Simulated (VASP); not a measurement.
Input:

```
CELL_PARAMETERS angstrom
      2.50819     0.00000     0.00000
     -1.25409     2.17215     0.00000
      0.00000     0.00000    19.26554
ATOMIC_POSITIONS crystal
  B  0.66667 0.33333 0.41391
  B  0.33333 0.66667 0.58609
  N  0.33333 0.66667 0.41380
  N  0.66667 0.33333 0.58620
```

These are PBE GGA with D3 dispersion (Becke-Johnson damping), VASP's PBE PAW potentials (set 64) (plane waves; VASP) values and carry that method's errors. Numerical set-up: 520 eV cut-off, 9×9×1 Γ-centred mesh, Gaussian smearing of 0.050 eV, potentials B N.

The cell holds a wide vacuum, so values per volume refer to the whole cell.

Problem. Estimate the energy per atom (σ→0).

Solution. 
```
Property                        Value
---------------------  --------------
energy per atom (σ→0)  -8.901 eV/atom
```

The cell is a sheet with vacuum, built from a generated structure.
